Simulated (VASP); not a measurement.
Wanted: the native input for a VASP 6.6.1 run.

```yaml
Task: electron localisation function
Functional: PBE
Potentials_or_basis: VASP PAW PBE potentials, release 64 (Br, Zn)
Cutoff: 520 eV
k_mesh: 1 × 1 × 1
Occupations: gaussian, width 0.01 eV
Spin: no spin polarisation
Further_INCAR_settings: ALGO = Fast; EDIFF = 1e-06
```

The structure of Br2Zn lies in POSCAR:

```
ZnBr2
1.0
   11.0000000000      0.0000000000      0.0000000000
    0.0000000000     13.0000000000      0.0000000000
    0.0000000000      0.0000000000     11.0000000000
Br Zn
2 1
Direct
    0.5902090900      0.6446153800      0.5695590900
    0.4121545500      0.3586153800      0.4366227300
    0.5010000000      0.5017307700      0.5030045500
```

The input as run:

INCAR

```
SYSTEM = ZnBr2
  PREC = Accurate
  ENCUT = 520
  EDIFF = 1E-6
  ISMEAR = 0
  SIGMA = 0.01
  LREAL = .FALSE.
  LASPH = .TRUE.
  NELM = 80
  ALGO = Fast
  ISIF = 2
  LWAVE = .FALSE.
  LCHARG = .TRUE.
  GGA = PE
  LELF = .TRUE.
```

KPOINTS

```
regular mesh
0
G
  1 1 1
  0 0 0
```

Potentials or basis: VASP PAW PBE potentials, release 64 (Br, Zn).

Run with:

```bash
$ cat potpaw_PBE.64/Br/POTCAR potpaw_PBE.64/Zn/POTCAR > POTCAR
$ mpirun -np 1 vasp_gam > vasp.out
```

Results of the run:

- Largest force: 0.120 eV/Å
- Gap between the frontier levels: 4.47 eV

Wall time 110 s on 1 thread of Intel(R) Xeon(R) Platinum 8559C (Emerald Rapids), on a shared host, peak memory 1.2 GiB.
